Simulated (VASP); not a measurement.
All values below come from revPBE GGA, VASP's PBE PAW potentials (set 64) (plane waves; VASP).

VASP input:

INCAR:
```
# general
SYSTEM=AlB2
PREC  =Accurate
ENCUT =520   # plane-wave cut-off (eV)
LREAL =.False.   # projection in real space or not
LASPH =.True.   # aspherical one-centre terms

# electronic loop
EDIFF =1E-7   # SCF stop (eV)
NELM  =100
ALGO  =Normal   # blocked Davidson

# smearing
ISMEAR=1   # Methfessel-Paxton
SIGMA =0.1

# functional
GGA   =RE   # revPBE

# ions
IBRION=2   # conjugate gradients
NSW   =30   # most ionic steps
ISIF  =4   # ions and shape, fixed volume
EDIFFG=-0.01   # ionic stop

# output
LWAVE =.False.
LCHARG=.False.
```

POSCAR:
```
AlB2
1.0
  1.5093297419  -2.6142353289   0.0000000000
  1.5093297419   2.6142353289   0.0000000000
  0.0000000000   0.0000000000   3.3083255691
Al B
1 2
Cart
  1.5093297419  -2.6142353289   0.0000000000
  1.5093297419   0.8714135191   1.6541627845
  1.5093297419  -0.8714135191   1.6541627845
```

### KPOINTS
```
Automatic mesh
0
Gamma
12 12 9
0 0 0
```

POTCAR, in this order: Al B (PBE.64 set). Program: vasp_std.

The run wrote:

### OSZICAR
```
       N       E                     dE             d eps       ncg     rms          rms(c)
DAV:   1     0.587237682118E+01    0.58724E+01   -0.39405E+03  1648   0.873E+02
DAV:   2    -0.177230312558E+02   -0.23595E+02   -0.22367E+02  2152   0.120E+02
DAV:   3    -0.180721397182E+02   -0.34911E+00   -0.34867E+00  2016   0.167E+01
DAV:   4    -0.180735385265E+02   -0.13988E-02   -0.13988E-02  2432   0.821E-01
DAV:   5    -0.180735409549E+02   -0.24284E-05   -0.24286E-05  2056   0.177E-02    0.556E+00
DAV:   6    -0.168000106005E+02    0.12735E+01   -0.27432E+00  1776   0.960E+00    0.266E+00
DAV:   7    -0.166024850434E+02    0.19753E+00   -0.10349E+00  1984   0.590E+00    0.877E-01
DAV:   8    -0.166011472094E+02    0.13378E-02   -0.32997E-02  1720   0.163E+00    0.281E-01
DAV:   9    -0.165997769830E+02    0.13702E-02   -0.83328E-03  1808   0.541E-01    0.742E-02
DAV:  10    -0.165997721385E+02    0.48445E-05   -0.14362E-04  2048   0.116E-01    0.405E-02
DAV:  11    -0.165997719474E+02    0.19113E-06   -0.12324E-05  2104   0.279E-02    0.387E-03
DAV:  12    -0.165997716872E+02    0.26017E-06   -0.33250E-07  2024   0.480E-03    0.887E-04
DAV:  13    -0.165997716490E+02    0.38140E-07   -0.83508E-08  1288   0.193E-03
   1 F= -.16599772E+02 E0= -.16599481E+02  d E =-.165998E+02
```

**OUTCAR**
```
------------------------ aborting loop because EDIFF is reached ----------------------------------------
  FORCE on cell =-STRESS in cart. coord.  units (eV):
  Direction    XX          YY          ZZ          XY          YZ          ZX
  --------------------------------------------------------------------------------------
  Total        0.0100179      0.0100179      0.0486604     -0.0000000     -0.0000000      0.0000000
  in kB        0.6147823      0.6147820      2.9862052     -0.0000000     -0.0000000      0.0000000
  external PRESSURE =       1.4052565 kB  Pullay stress =       0.0000000 kB
  volume of cell :       26.11
      direct lattice vectors                 reciprocal lattice vectors
     1.509329742 -2.614235329  0.000000000     0.331272873 -0.191260517  0.000000000
     1.509329742  2.614235329  0.000000000     0.331272873  0.191260517  0.000000000
     0.000000000  0.000000000  3.308325569     0.000000000  0.000000000  0.302267712
 POSITION                                       TOTAL-FORCE (eV/Angst)
 -----------------------------------------------------------------------------------
      0.00000      0.00000      0.00000        -0.000000     -0.000000      0.000000
      1.50933      0.87141      1.65416         0.000000     -0.000000      0.000000
      1.50933     -0.87141      1.65416         0.000000      0.000000      0.000000
 -----------------------------------------------------------------------------------
    total drift:                                0.000000     -0.000000      0.000000
  FREE ENERGIE OF THE ION-ELECTRON SYSTEM (eV)
  ---------------------------------------------------
  free  energy   TOTEN  =       -16.5997716490 eV

  energy  without entropy=      -16.5988989528  energy(sigma->0) =      -16.59948075

 reached required accuracy - stopping structural energy minimisation
```
(Selected blocks of OUTCAR.)

The compound is AlB2 in the AlB2 type structure. It was relaxed first. The electron count is odd and the run is not spin-polarised, which forces a metal.
